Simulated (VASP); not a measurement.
Computed with PBE GGA, VASP's PBE PAW potentials (set 64) (plane waves; VASP 6.6.1).

Gaps are without spin-orbit coupling.

```yaml
volume_per_atom: 24.87 Å³/atom
band gap (over mesh and band path): 1.10 eV
smallest direct gap (over mesh and band path): 1.68 eV
```

### Question
Which relaxed crystal gives these values?
(A) FeS2, Pnnm (58)
(B) ZrS2, P-3m1 (164)
(C) RuSi, P2_13 (198)
(D) BN, P6_3/mmc (194)

### Answer
B, ZrS2, P-3m1 (164)
